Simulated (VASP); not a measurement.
Consider the following.

```yaml
crystal:
  lattice:
    - [1.51599, -2.62577, 0.00000]
    - [1.51599, 2.62577, 0.00000]
    - [0.00000, 0.00000, 3.28380]
  atoms:
    - { symbol: Al, position: [0.00000, 0.00000, 0.00000] }
    - { symbol: B, position: [0.33333, 0.66667, 0.50000] }
    - { symbol: B, position: [0.66667, 0.33333, 0.50000] }
```

All values below come from PBE GGA, VASP's PBE PAW potentials (set 64) (plane waves; VASP). Run with 400 eV cut-off, 16×16×13 Γ-centred mesh, Gaussian smearing of 0.14 eV, potentials Al B.

At this cut-off the stress carries a Pulay error, which pulls relaxed volumes low.

Q: Give the stress tensor in GPa (positive for a compressed cell).

A: 
```
-4.86   0.00   0.00
 0.00  -4.86   0.00
 0.00   0.00   0.01
```
The pressure is its mean diagonal, -3.24 GPa.

The structure is a typed AlB2 crystal (P6/mmm). The cell was not relaxed at this level. The electron count is odd and the run is not spin-polarised, which forces a metal.
